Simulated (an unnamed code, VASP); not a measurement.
# As2S3 (relaxed from arsenic sulfide glass): VASP beside the unnamed code, part 3 of 3

Wanted: the spread between two codes on one cell, functional and k mesh. Of the first pair: The structure shown is the end of the unnamed-code relaxation below.

VASP 6.6.1 and the unnamed code.

So far. Step 3 (VASP: single point, PBE with D3(BJ), cell relaxed in …): The run ends at a pressure of -0.01 GPa, with forces up to 0.18 eV/Å.

### Step 9. VASP: single point, PBEsol, cell relaxed in part, pair 3

Level of this step: PBEsol; plane waves and PAW (As, S) (VASP).

The same cell, functional, mesh and smearing now go to VASP, with its own data sets.

INCAR reads:

```
SYSTEM = As2S3
PREC = Accurate
ENCUT = 500
EDIFF = 1E-06
NELM = 120
ISMEAR = -1
SIGMA = 0.05
LREAL = Auto
ALGO = Normal
GGA = PS
NBANDS = 176
LORBIT = 11
LWAVE = .FALSE.
LCHARG = .FALSE.
ISIF = 2
LASPH = .TRUE.
GGA_COMPAT = .FALSE.
EFERMI = MIDGAP
NCORE = 2
```

POSCAR reads:

```
As2S3
1.0
   10.8838820000      0.0000000000      0.0000000000
    0.0000000000     10.7965970000      0.0000000000
    0.0000000000      0.0000000000     11.1977560000
As S
20 30
Direct
    0.4039900000      0.8452200000      0.0871900000
    0.9116900000      0.1757000000      0.4956600000
    0.5715400000      0.3037900000      0.5127500000
    0.1800500000      0.7342100000      0.3989400000
    0.2663300000      0.4137500000      0.4173800000
    0.0438100000      0.0639200000      0.3530900000
    0.9305300000      0.3681900000      0.9114800000
    0.2311500000      0.4915200000      0.9943200000
    0.8334300000      0.5769100000      0.6832500000
    0.3759600000      0.3162600000      0.0441300000
    0.8117800000      0.8100900000      0.4838600000
    0.8139200000      0.7830000000      0.9368700000
    0.1375500000      0.4754600000      0.6089200000
    0.0742700000      0.8875900000      0.7497000000
    0.5953300000      0.2745300000      0.8064800000
    0.6214500000      0.5063900000      0.7533500000
    0.3275200000      0.7621800000      0.5714200000
    0.8947600000      0.1322000000      0.9097500000
    0.1746600000      0.0331600000      0.0105900000
    0.6864200000      0.9004400000      0.2327000000
    0.1389300000      0.3484300000      0.8738900000
    0.7089800000      0.6682300000      0.0458300000
    0.2589400000      0.6102500000      0.6977400000
    0.0217000000      0.9013100000      0.4808000000
    0.8666300000      0.3613200000      0.7179400000
    0.0427000000      0.1012500000      0.7730900000
    0.7905100000      0.7067400000      0.3206000000
    0.3444300000      0.5863800000      0.3493900000
    0.5308100000      0.0039500000      0.0272700000
    0.1095600000      0.4957500000      0.1611700000
    0.7009600000      0.9763600000      0.4253600000
    0.1213900000      0.1888200000      0.5000300000
    0.0414400000      0.5981600000      0.4745300000
    0.5519600000      0.5066000000      0.5637400000
    0.9500400000      0.6374200000      0.8335500000
    0.1187100000      0.8424600000      0.9448700000
    0.8639900000      0.3589600000      0.4024700000
    0.9917100000      0.0976100000      0.0887800000
    0.5794700000      0.0881700000      0.1835500000
    0.4134800000      0.2709500000      0.3791700000
    0.6754100000      0.7937500000      0.7593400000
    0.1280800000      0.3486700000      0.2734900000
    0.2576300000      0.9620300000      0.1853000000
    0.3935400000      0.2719300000      0.8427500000
    0.2704800000      0.9264700000      0.6813800000
    0.5295700000      0.6921000000      0.8077900000
    0.6642500000      0.3125800000      0.9929800000
    0.5419400000      0.4443200000      0.0504100000
    0.5052900000      0.7902100000      0.2523700000
    0.6877700000      0.3214100000      0.3463300000
```

KPOINTS reads:

```
Automatic mesh
0
Gamma
1 1 1
0 0 0
```

PAW data sets: As and S (PBE family, release 64).

Launch:

```bash
$ mpirun -np 8 vasp_gam
```

Output:

```text
[banner, memory and clock lines left out]
running    8 mpi-ranks, on    1 nodes
[...]
[... a notice as in an earlier step ...]

 LDA part: xc-table for (Slater+PW92), standard interpolation
 POSCAR, INCAR and KPOINTS ok, starting setup
[...]
entering main loop
       N       E                     dE             d eps       ncg     rms          rms(c)
DAV:   1     0.226080255733E+04    0.22608E+04   -0.12633E+05   352   0.138E+03
DAV:   2     0.524797940315E+02   -0.22083E+04   -0.21145E+04   448   0.255E+02
DAV:   3    -0.226801163385E+03   -0.27928E+03   -0.27334E+03   416   0.926E+01
DAV:   4    -0.239440453140E+03   -0.12639E+02   -0.12509E+02   464   0.210E+01
[...]
DAV:  16    -0.234453323440E+03   -0.17286E-04   -0.35503E-05   456   0.127E-02    0.249E-02
DAV:  17    -0.234453333924E+03   -0.10484E-04   -0.21303E-05   448   0.818E-03    0.100E-02
DAV:  18    -0.234453334330E+03   -0.40595E-06   -0.20793E-06   296   0.348E-03
   1 F= -.23445333E+03 E0= -.23445317E+03  d E =-.334099E-03
```

Parts of OUTCAR (step 9):

```text
  Total        0.8946317      0.7462102      1.2989656      2.2336878     -1.0719859      0.0915829
  in kB        1.0893142      0.9085944      1.5816359      2.7197647     -1.3052627      0.1115124
  external PRESSURE =       1.1931815 kB  Pullay stress =       0.0000000 kB

 POSITION                                       TOTAL-FORCE (eV/Angst)
 -----------------------------------------------------------------------------------
      4.39698      9.12550      0.97633        -0.026841     -0.019604     -0.056297
      9.92273      1.89696      5.55028        -0.057127     -0.015769      0.060277
      6.22057      3.27990      5.74165         0.018448     -0.023344      0.032750
      1.95964      7.92697      4.46723        -0.020072      0.029343     -0.041520
      2.89870      4.46709      4.67372        -0.030834      0.021080      0.020210
      0.47682      0.69012      3.95382         0.028096      0.003627     -0.081531
     10.12778      3.97520     10.20653        -0.014332      0.019608      0.027438
      2.51581      5.30674     11.13415         0.017458      0.054820     -0.006707
      9.07095      6.22866      7.65087        -0.006446      0.018797     -0.044978
      4.09190      3.41453      0.49416        -0.018378     -0.055873      0.038220
      8.83532      8.74622      5.41815         0.003877     -0.012299      0.079681
      8.85861      8.45374     10.49084         0.012181      0.049041     -0.027511
      1.49708      5.13335      6.81854        -0.006313     -0.055920     -0.005626
      0.80835      9.58295      8.39496        -0.007725     -0.034383     -0.020948
[...]
-----------------------------------------------------------------------------------
    total drift:                               -0.026223     -0.007006     -0.006063

  FREE ENERGIE OF THE ION-ELECTRON SYSTEM (eV)
  ---------------------------------------------------
  free  energy   TOTEN  =      -234.4533343296 eV

  energy  without entropy=     -234.4530002306  energy(sigma->0) =     -234.45316728

[... 1 part as in an earlier step ...]

[... 2 further parts left out ...]
[key lines of the parts left out:]
E-fermi :   2.8333
```

The run ends at a pressure of 0.12 GPa, with forces up to 0.12 eV/Å.

### Step 10. Side by side

What differs besides the data sets and the points named for the pairs above, as far as they apply: the data sets hold 480 valence electrons in the unnamed code (on its default PAW (the set named soft_2) files) and 280 in VASP. Total energies have different zeros and are not compared.

Both answers:

```csv
quantity,unnamed code,VASP,difference
pressure (GPa),0.01,0.12,-0.11
gap on the k mesh (eV),0.868,0.877,-0.009
```

Forces on 8 of the 50 atoms, those with the largest forces and the largest differences (eV/Å; atoms numbered as in POSCAR):

```csv
atom,"unnamed code x, y, z","VASP x, y, z"
S29,"0.008, 0.009, -0.017","0.048, 0.064, 0.055"
S30,"0.008, -0.016, 0.004","0.000, -0.080, 0.085"
S37,"0.003, 0.007, -0.005","-0.086, 0.021, -0.044"
S41,"0.029, 0.018, -0.011","-0.070, -0.040, 0.017"
S42,"0.000, 0.013, -0.001","-0.011, 0.083, -0.077"
S46,"-0.014, -0.003, 0.001","0.070, 0.062, -0.023"
S47,"0.001, -0.002, -0.013","-0.057, 0.065, 0.052"
S50,"-0.006, -0.007, 0.006","0.096, 0.011, -0.001"
```

The forces differ by 36 meV/Å r.m.s., where the r.m.s. force is 0.010 eV/Å in the unnamed code and 0.037 eV/Å in VASP: the atoms lie near their places of rest in the unnamed code, so a percentage would say little (all taken over all components). A gap on the mesh is an upper bound, since the band edges may lie between its points.

### Step 11. Summary of results

| Item | Value |
| --- | --- |
| r.m.s. force difference (single point, PBE with D3(BJ), cell relaxed in part) | 36 meV/Å |
| r.m.s. force difference (single point, PBEsol, start cell, pair 2) | 35 meV/Å |
| r.m.s. force difference (single point, PBEsol, cell relaxed in part, pair 3) | 36 meV/Å |

What this shows: The r.m.s. force difference is 36 meV/Å (single point, PBEsol, cell relaxed in part, pair 3), beyond the 12 meV/Å picked in this series as the mark of a large difference. The data sets hold unlike numbers of valence electrons (480 in the unnamed code and 280 in VASP), so part of the differences may come from the potentials. What causes the difference of the single point, PBE with D3(BJ), cell relaxed in part pair stays open here. What causes the difference of the single point, PBEsol, start cell, pair 2 pair stays open here. What causes the difference of the single point, PBEsol, cell relaxed in part, pair 3 pair stays open here. 1 further pair of this series is not shown here. How closely two codes agree says nothing of how well the functional describes the real material.

[Lines on the potential files, build, host, timing and source positions are cut from VASP's logs without a mark.]

[Logs are printed without paths, hosts, clocks, repeated set-up lines and the standing remarks that a program may print on its own settings, such as how far it seeks lower states.]

[Hosts, paths, dates, database ids (printed as entryN), source tags and the programs' standing remarks are cut or masked in the printed files.]

[VASP runs that did not converge can be left out without a line of their own.]
